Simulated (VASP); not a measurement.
Calculation: PBE GGA, VASP's PBE PAW potentials (set 64) (plane waves; VASP).

A VASP calculation is set up with these files.

**KPOINTS**
```
Automatic mesh
0
Gamma
11 11 6
0 0 0
```

**INCAR**
```
ALGO=Normal
EDIFF=1E-6
ENCUT=400
GGA=PE
ISIF=2
ISMEAR=1
LASPH=T
LCHARG=F
LMAXMIX=6
LREAL=F
LWAVE=F
NELM=100
PREC=Accurate
SIGMA=0.1
SYSTEM=Gd
```

**POSCAR**
```
Gd
5.6523990
  0.3147582115  -0.5635210819   0.0000000000
  0.3147582115   0.5635210819   0.0000000000
  0.0000000000   0.0000000000   1.0000000000
Gd
2
Cartesian
  0.3147582115   0.1878407363   0.2500000000
  0.3223224809  -0.1878407363   0.7500000000
```

POTCAR, in this order: Gd_3 (PBE.64 set). Program: vasp_std.

What VASP printed:

**OSZICAR**
```
       N       E                     dE             d eps       ncg     rms          rms(c)
DAV:   1     0.339270616193E+02    0.33927E+02   -0.78244E+03  6368   0.101E+03
DAV:   2    -0.764443301110E+01   -0.41571E+02   -0.40510E+02  7289   0.208E+02
DAV:   3    -0.911409610771E+01   -0.14697E+01   -0.13844E+01  8555   0.249E+01
DAV:   4    -0.914034912903E+01   -0.26253E-01   -0.26044E-01  7670   0.346E+00
DAV:   5    -0.914108482234E+01   -0.73569E-03   -0.73550E-03  9258   0.426E-01    0.232E+01
DAV:   6    -0.914291498879E+01   -0.18302E-02   -0.20997E-02  6884   0.117E+00    0.139E+01
DAV:   7    -0.915182576658E+01   -0.89108E-02   -0.38025E-02  6839   0.157E+00    0.211E-01
DAV:   8    -0.915151072547E+01    0.31504E-03   -0.21637E-03  7299   0.349E-01    0.603E-02
DAV:   9    -0.915151809749E+01   -0.73720E-05   -0.21368E-04  7914   0.107E-01    0.359E-02
DAV:  10    -0.915151279225E+01    0.53052E-05   -0.26119E-05  7409   0.363E-02    0.353E-02
DAV:  11    -0.915151452436E+01   -0.17321E-05   -0.37235E-06  7024   0.140E-02    0.350E-03
DAV:  12    -0.915151457376E+01   -0.49399E-07   -0.16817E-07  3642   0.310E-03
   1 F= -.91515146E+01 E0= -.91514286E+01  d E =-.257955E-03
```

OUTCAR:
```
------------------------ aborting loop because EDIFF is reached ----------------------------------------
  FORCE on cell =-STRESS in cart. coord.  units (eV):
  Direction    XX          YY          ZZ          XY          YZ          ZX
  --------------------------------------------------------------------------------------
  Total        0.8409308      0.0329485      0.5461765     -0.0551970      0.0000000      0.0000000
  in kB       21.0307700      0.8240070     13.6592842     -1.3804178      0.0000000      0.0000000
  external PRESSURE =      11.8380204 kB  Pullay stress =       0.0000000 kB
  volume of cell :       64.06
      direct lattice vectors                 reciprocal lattice vectors
     1.779139000 -3.185246000  0.000000000     0.281034815 -0.156973747  0.000000000
     1.779139000  3.185246000  0.000000000     0.281034815  0.156973747  0.000000000
     0.000000000  0.000000000  5.652399000     0.000000000  0.000000000  0.176916032
 POSITION                                       TOTAL-FORCE (eV/Angst)
 -----------------------------------------------------------------------------------
      1.77914      1.06175      1.41310         0.039120     -0.040327     -0.000000
      1.82190     -1.06175      4.23930        -0.039120      0.040327      0.000000
 -----------------------------------------------------------------------------------
    total drift:                               -0.000002     -0.000000     -0.000000
  FREE ENERGIE OF THE ION-ELECTRON SYSTEM (eV)
  ---------------------------------------------------
  free  energy   TOTEN  =        -9.1515145738 eV

  energy  without entropy=       -9.1512566183  energy(sigma->0) =       -9.15142859
```
(Selected blocks of OUTCAR.)

The 4f electrons are frozen in the core of the lanthanide potential, so 4f levels, which can set the real gap, and their magnetism are missing.

The compound is Gd in the hcp structure. The cell was not relaxed at this level, atoms are displaced from their ideal sites.
